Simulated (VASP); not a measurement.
Method: PBE GGA, VASP's PBE PAW potentials (set 64) (plane waves; VASP).

VASP ran on this input.

**KPOINTS**
```
Automatic mesh
0
Gamma
4 10 1
0 0 0
```

INCAR:
```
# general
SYSTEM  = Pt(211) slab
PREC    = Normal
ENCUT   = 400
LREAL   = Auto
LASPH   = .TRUE.

# electronic loop
EDIFF   = 1E-5
NELM    = 100
NELMIN  = 4
ALGO    = Normal
LMAXMIX = 6

# smearing
ISMEAR  = 1
SIGMA   = 0.1

# functional
GGA     = PE

# ions
IBRION  = 2
NSW     = 120
ISIF    = 2
EDIFFG  = -0.03

# output
LWAVE   = .TRUE.
LCHARG  = .FALSE.

# other
LDIPOL  = .TRUE.
IDIPOL  = 3
DIPOL   = 0.5 0.5 0.5
```

**POSCAR**
```
Pt(211) slab
1.0
  6.8705662287   0.0000000000   0.0000000000
  0.0000000000   2.8048974085   0.0000000000
  0.0000000000   0.0000000000  29.7534609457
Pt
18
Cartesian
  4.6782401405   0.7012243521   8.1909264537
  0.0390907269   2.1036730564   8.7700774877
  2.2689449601   0.7012243521   9.4299875523
  4.5072980543   2.1036730564  10.5147423556
  0.0104356687   0.7012243521  11.2068299015
  2.2460985294   2.1036730564  12.0372609098
  4.5596386310   0.7012243521  12.8610054257
  0.0158054044   2.1036730564  13.6529966703
  2.2785058711   0.7012243521  14.5040364223
  4.5920603576   2.1036730564  15.2494245234
  6.8547608243   0.7012243521  16.1004642754
  2.3109275977   2.1036730564  16.8924555200
  4.6244676993   0.7012243521  17.7162000359
  6.8601305600   2.1036730564  18.5466310442
  2.3632681744   0.7012243521  19.2387185901
  4.6016212686   2.1036730564  20.3234733934
  6.8314755018   0.7012243521  20.9833834580
  2.1923260882   2.1036730564  21.5625344920
```

POTCAR, in this order: Pt (PBE.64 set). Program: vasp_std.

Output

### OSZICAR
```
...
   7 F= -.10569035E+03 E0= -.10568741E+03  d E =-.279572E-02
       N       E                     dE             d eps       ncg     rms          rms(c)
DAV:   1    -0.105686192947E+03    0.41596E-02   -0.55934E+00  3888   0.588E+00    0.235E-01
DAV:   2    -0.105693211785E+03   -0.70188E-02   -0.69065E-02  4112   0.901E-01    0.299E-01
DAV:   3    -0.105693662279E+03   -0.45049E-03   -0.73742E-03  4328   0.367E-01    0.415E-01
DAV:   4    -0.105692753624E+03    0.90865E-03   -0.48134E-03  4452   0.306E-01    0.241E-01
DAV:   5    -0.105692326898E+03    0.42673E-03   -0.11579E-03  4308   0.154E-01    0.133E-01
DAV:   6    -0.105692336236E+03   -0.93383E-05   -0.12237E-03  4168   0.157E-01    0.163E-01
DAV:   7    -0.105692122928E+03    0.21331E-03   -0.74106E-04  4132   0.132E-01    0.538E-02
DAV:   8    -0.105692108519E+03    0.14409E-04   -0.10245E-04  4292   0.464E-02    0.294E-02
DAV:   9    -0.105692102215E+03    0.63040E-05   -0.29029E-05  2372   0.250E-02
   8 F= -.10569210E+03 E0= -.10568930E+03  d E =-.454873E-02
       N       E                     dE             d eps       ncg     rms          rms(c)
DAV:   1    -0.105690592297E+03    0.15162E-02   -0.40611E+00  3888   0.500E+00    0.207E-01
DAV:   2    -0.105696428927E+03   -0.58366E-02   -0.50803E-02  4116   0.781E-01    0.460E-01
DAV:   3    -0.105695618237E+03    0.81069E-03   -0.57840E-03  4384   0.325E-01    0.242E-01
DAV:   4    -0.105695418862E+03    0.19937E-03   -0.25118E-03  4408   0.221E-01    0.213E-01
DAV:   5    -0.105695148642E+03    0.27022E-03   -0.16588E-03  4188   0.183E-01    0.192E-01
DAV:   6    -0.105695023305E+03    0.12534E-03   -0.11997E-03  4096   0.139E-01    0.140E-01
DAV:   7    -0.105694910621E+03    0.11268E-03   -0.51675E-04  4096   0.109E-01    0.539E-02
DAV:   8    -0.105694899955E+03    0.10666E-04   -0.63615E-05  3896   0.379E-02    0.348E-02
DAV:   9    -0.105694887143E+03    0.12812E-04   -0.21556E-05  2276   0.199E-02    0.146E-02
DAV:  10    -0.105694885348E+03    0.17951E-05   -0.60097E-06  2004   0.102E-02
   9 F= -.10569489E+03 E0= -.10569207E+03  d E =-.278313E-02
       N       E                     dE             d eps       ncg     rms          rms(c)
DAV:   1    -0.105693940207E+03    0.94694E-03   -0.18997E+00  3888   0.342E+00    0.141E-01
DAV:   2    -0.105696282843E+03   -0.23426E-02   -0.22804E-02  4124   0.514E-01    0.189E-01
DAV:   3    -0.105696279608E+03    0.32348E-05   -0.14929E-03  4504   0.164E-01    0.165E-01
DAV:   4    -0.105696510675E+03   -0.23107E-03   -0.24125E-03  4728   0.213E-01    0.261E-01
DAV:   5    -0.105696065376E+03    0.44530E-03   -0.15047E-03  4532   0.163E-01    0.129E-01
DAV:   6    -0.105696006661E+03    0.58715E-04   -0.61523E-04  4196   0.956E-02    0.924E-02
DAV:   7    -0.105695953109E+03    0.53553E-04   -0.23453E-04  4092   0.738E-02    0.281E-02
DAV:   8    -0.105695950747E+03    0.23618E-05   -0.28001E-05  2276   0.252E-02
  10 F= -.10569595E+03 E0= -.10569313E+03  d E =-.384853E-02
       N       E                     dE             d eps       ncg     rms          rms(c)
DAV:   1    -0.105687291935E+03    0.86612E-02   -0.75978E+00  3888   0.685E+00    0.285E-01
DAV:   2    -0.105696773890E+03   -0.94820E-02   -0.91439E-02  4100   0.103E+00    0.406E-01
DAV:   3    -0.105696759477E+03    0.14413E-04   -0.66026E-03  4460   0.345E-01    0.346E-01
DAV:   4    -0.105697331872E+03   -0.57240E-03   -0.92132E-03  4616   0.418E-01    0.480E-01
DAV:   5    -0.105695843794E+03    0.14881E-02   -0.54985E-03  4496   0.322E-01    0.270E-01
DAV:   6    -0.105695565700E+03    0.27809E-03   -0.23584E-03  4228   0.193E-01    0.182E-01
DAV:   7    -0.105695356821E+03    0.20888E-03   -0.97503E-04  4108   0.147E-01    0.560E-02
DAV:   8    -0.105695350281E+03    0.65396E-05   -0.12312E-04  4260   0.516E-02    0.441E-02
DAV:   9    -0.105695345797E+03    0.44847E-05   -0.19888E-05  2240   0.224E-02
  11 F= -.10569535E+03 E0= -.10569253E+03  d E =-.324358E-02
       N       E                     dE             d eps       ncg     rms          rms(c)
DAV:   1    -0.105692820661E+03    0.25296E-02   -0.33723E+00  3888   0.456E+00    0.183E-01
DAV:   2    -0.105697708416E+03   -0.48878E-02   -0.41672E-02  4140   0.717E-01    0.447E-01
DAV:   3    -0.105696804655E+03    0.90376E-03   -0.44456E-03  4364   0.287E-01    0.209E-01
DAV:   4    -0.105696660808E+03    0.14385E-03   -0.15590E-03  4372   0.176E-01    0.188E-01
DAV:   5    -0.105696431893E+03    0.22891E-03   -0.12665E-03  4152   0.154E-01    0.177E-01
DAV:   6    -0.105696308038E+03    0.12386E-03   -0.11119E-03  4088   0.132E-01    0.131E-01
DAV:   7    -0.105696216490E+03    0.91548E-04   -0.49628E-04  4116   0.104E-01    0.614E-02
DAV:   8    -0.105696198069E+03    0.18420E-04   -0.67171E-05  3808   0.395E-02    0.345E-02
DAV:   9    -0.105696187014E+03    0.11056E-04   -0.30283E-05  2396   0.229E-02    0.179E-02
DAV:  10    -0.105696184368E+03    0.26460E-05   -0.68328E-06  2008   0.109E-02
  12 F= -.10569618E+03 E0= -.10569336E+03  d E =-.408215E-02
       N       E                     dE             d eps       ncg     rms          rms(c)
DAV:   1    -0.105692014223E+03    0.41728E-02   -0.53510E+00  3888   0.569E+00    0.241E-01
DAV:   2    -0.105703046972E+03   -0.11033E-01   -0.76423E-02  4224   0.992E-01    0.847E-01
DAV:   3    -0.105698537142E+03    0.45098E-02   -0.13164E-02  4312   0.507E-01    0.241E-01
DAV:   4    -0.105698329153E+03    0.20799E-03   -0.26427E-03  4384   0.229E-01    0.258E-01
DAV:   5    -0.105697942001E+03    0.38715E-03   -0.10626E-03  4152   0.149E-01    0.178E-01
DAV:   6    -0.105697924002E+03    0.17999E-04   -0.13259E-03  4140   0.158E-01    0.200E-01
DAV:   7    -0.105697742152E+03    0.18185E-03   -0.86915E-04  4056   0.135E-01    0.106E-01
DAV:   8    -0.105697672961E+03    0.69190E-04   -0.14500E-04  4328   0.593E-02    0.600E-02
DAV:   9    -0.105697644625E+03    0.28336E-04   -0.64377E-05  3188   0.345E-02    0.227E-02
DAV:  10    -0.105697641348E+03    0.32771E-05   -0.12733E-05  2052   0.148E-02
  13 F= -.10569764E+03 E0= -.10569489E+03  d E =-.145698E-02
       N       E                     dE             d eps       ncg     rms          rms(c)
DAV:   1    -0.105697596803E+03    0.47822E-04   -0.51728E-02  3888   0.560E-01    0.278E-02
DAV:   2    -0.105697851624E+03   -0.25482E-03   -0.10914E-03  4236   0.131E-01    0.171E-01
DAV:   3    -0.105697650903E+03    0.20072E-03   -0.52741E-04  4292   0.102E-01    0.255E-02
DAV:   4    -0.105697647893E+03    0.30098E-05   -0.20425E-05  2412   0.187E-02
  14 F= -.10569765E+03 E0= -.10569488E+03  d E =-.146352E-02
       N       E                     dE             d eps       ncg     rms          rms(c)
DAV:   1    -0.105697641755E+03    0.91476E-05   -0.41335E-03  3888   0.158E-01    0.141E-02
DAV:   2    -0.105697657470E+03   -0.15715E-04   -0.11764E-04  3988   0.389E-02    0.414E-02
DAV:   3    -0.105697652808E+03    0.46621E-05   -0.76009E-05  2432   0.373E-02    0.327E-02
DAV:   4    -0.105697646550E+03    0.62575E-05   -0.21224E-05  2276   0.213E-02
  15 F= -.10569765E+03 E0= -.10569489E+03  d E =-.146218E-02
       N       E                     dE             d eps       ncg     rms          rms(c)
DAV:   1    -0.105697762968E+03   -0.11016E-03   -0.39163E-01  3888   0.155E+00    0.798E-02
DAV:   2    -0.105698269093E+03   -0.50612E-03   -0.49484E-03  4096   0.241E-01    0.103E-01
DAV:   3    -0.105698263903E+03    0.51899E-05   -0.42244E-04  4456   0.906E-02    0.865E-02
DAV:   4    -0.105698420258E+03   -0.15636E-03   -0.98289E-04  4560   0.137E-01    0.178E-01
DAV:   5    -0.105698203955E+03    0.21630E-03   -0.46101E-04  4128   0.967E-02    0.588E-02
DAV:   6    -0.105698196271E+03    0.76836E-05   -0.12594E-04  4136   0.509E-02    0.429E-02
DAV:   7    -0.105698187654E+03    0.86166E-05   -0.51664E-05  3184   0.345E-02
  16 F= -.10569819E+03 E0= -.10569547E+03  d E =-.541104E-03
```

### OUTCAR
```
------------------------ aborting loop because EDIFF is reached ----------------------------------------
  FORCE on cell =-STRESS in cart. coord.  units (eV):
  Direction    XX          YY          ZZ          XY          YZ          ZX
  --------------------------------------------------------------------------------------
  Total       -5.5293354    -11.0868350     -0.4726057      0.0000000      0.0000000     -0.8310471
  in kB      -15.4502858    -30.9792688     -1.3205734      0.0000000      0.0000000     -2.3221445
  external PRESSURE =     -15.9167093 kB  Pullay stress =       0.0000000 kB
  volume of cell :      573.39
      direct lattice vectors                 reciprocal lattice vectors
     6.870566229  0.000000000  0.000000000     0.145548411  0.000000000  0.000000000
     0.000000000  2.804897409  0.000000000     0.000000000  0.356519278  0.000000000
     0.000000000  0.000000000 29.753460946     0.000000000  0.000000000  0.033609535
 POSITION                                       TOTAL-FORCE (eV/Angst)
 -----------------------------------------------------------------------------------
      4.73842      0.70122      8.21185         0.008702      0.000000      0.005556
      0.11022      2.10367      8.75696         0.004617      0.000000      0.008424
      2.30876      0.70122      9.44865         0.009768     -0.000000     -0.017410
      4.51232      2.10367     10.51945         0.001518      0.000000      0.000800
      6.85534      0.70122     11.20682         0.011544      0.000000      0.000046
      2.21799      2.10367     12.03678         0.023153      0.000000      0.006171
      4.52429      0.70122     12.87251         0.016815      0.000000      0.011816
      6.84273      2.10367     13.65109         0.000893     -0.000000      0.003704
      2.26442      0.70122     14.48978         0.004866     -0.000000      0.003428
      4.60614      2.10367     15.26368        -0.004866      0.000000     -0.003428
      0.02784      0.70122     16.10238        -0.000893      0.000000     -0.003704
      2.34628      2.10367     16.88095        -0.016815     -0.000000     -0.011816
      4.65258      0.70122     17.71668        -0.023153      0.000000     -0.006171
      0.01522      2.10367     18.54664        -0.011544      0.000000     -0.000046
      2.35824      0.70122     19.23401        -0.001518      0.000000     -0.000800
      4.56181      2.10367     20.30482        -0.009768      0.000000      0.017410
      6.76035      0.70122     20.99650        -0.004617      0.000000     -0.008424
      2.13215      2.10367     21.54161        -0.008702     -0.000000     -0.005556
 -----------------------------------------------------------------------------------
    total drift:                                0.000000     -0.000000     -0.000000
  FREE ENERGIE OF THE ION-ELECTRON SYSTEM (eV)
  ---------------------------------------------------
  free  energy   TOTEN  =      -105.6981876545 eV

  energy  without entropy=     -105.6900495124  energy(sigma->0) =     -105.69547494

 reached required accuracy - stopping structural energy minimisation
```
(Selected blocks of OUTCAR.)

### CONTCAR
```
Pt(211) slab
   1.00000000000000
     6.8705662287000004    0.0000000000000000    0.0000000000000000
     0.0000000000000000    2.8048974085000000    0.0000000000000000
     0.0000000000000000    0.0000000000000000   29.7534609456999988
  Pt
    18
Direct
     0.6896691804558401    0.2500000000000000    0.2759964248398659
     0.0160423028153316    0.7500000000000000    0.2943174229203221
     0.3360362166687368    0.2500000000000000    0.3175645993574783
     0.6567614334108052    0.7500000000000000    0.3535538338778360
     0.9977844914986445    0.2500000000000000    0.3766560992104038
     0.3228248905588121    0.7500000000000000    0.4045507149378949
     0.6585025009057830    0.2500000000000000    0.4326389949795307
     0.9959484765390446    0.7500000000000000    0.4588066301445772
     0.3295832261954187    0.2500000000000000    0.4869947965110725
     0.6704167738045814    0.7500000000000000    0.5130052034889276
     0.0040515234609555    0.2500000000000000    0.5411933698554229
     0.3414974990942172    0.7500000000000000    0.5673610050204694
     0.6771751094411881    0.2500000000000000    0.5954492850621050
     0.0022155085013556    0.7500000000000000    0.6233439007895963
     0.3432385665891949    0.2500000000000000    0.6464461661221642
     0.6639637833312634    0.7500000000000000    0.6824354006425219
     0.9839576971846684    0.2500000000000000    0.7056825770796776
     0.3103308195441597    0.7500000000000000    0.7240035751601342
```

### OUTCAR
```
 val. band max:        2.3198766622   @ k =   0.5000   0.0000   0.0000

 cond. band min:       2.3353456584   @ k =   0.0000   0.3000   0.0000


 Fermi energy:         2.3302909020

 k-point     1 :       0.0000    0.0000    0.0000
  band No.  band energies     occupation
      1      -7.2666      2.00000
      2      -6.6049      2.00000
      3      -5.7490      2.00000
      4      -4.8873      2.00000
      5      -4.6461      2.00000
      6      -4.6168      2.00000
      7      -4.2663      2.00000
      8      -4.2325      2.00000
      9      -4.0718      2.00000
     10      -3.9701      2.00000
     11      -3.9466      2.00000
     12      -3.9230      2.00000
     13      -3.8217      2.00000
     14      -3.7004      2.00000
     15      -3.5666      2.00000
     16      -3.4895      2.00000
     17      -3.4071      2.00000
     18      -3.3046      2.00000
     19      -3.1801      2.00000
     20      -2.9403      2.00000
     21      -2.7773      2.00000
     22      -2.2188      2.00000
     23      -1.9873      2.00000
     24      -1.9121      2.00000
     25      -1.7642      2.00000
     26      -1.7607      2.00000
     27      -1.7154      2.00000
     28      -1.7128      2.00000
     29      -1.6392      2.00000
     30      -1.5173      2.00000
     31      -1.4771      2.00000
     32      -1.3967      2.00000
     33      -1.3212      2.00000
     34      -1.2638      2.00000
     35      -1.2450      2.00000
     36      -1.2346      2.00000
     37      -1.1771      2.00000
     38      -1.1578      2.00000
     39      -1.1263      2.00000
     40      -1.1037      2.00000
     41      -1.0856      2.00000
     42      -0.9687      2.00000
     43      -0.9635      2.00000
     44      -0.9350      2.00000
     45      -0.9288      2.00000
     46      -0.8806      2.00000
     47      -0.7672      2.00000
     48      -0.7526      2.00000
     49      -0.7320      2.00000
     50      -0.6431      2.00000
     51      -0.6096      2.00000
...
```

Unless said otherwise, spin-orbit coupling is left out, though it shifts the bands of the heavy elements here.

The cell is a thin slab with vacuum, built from Pt (fcc): (211) face.
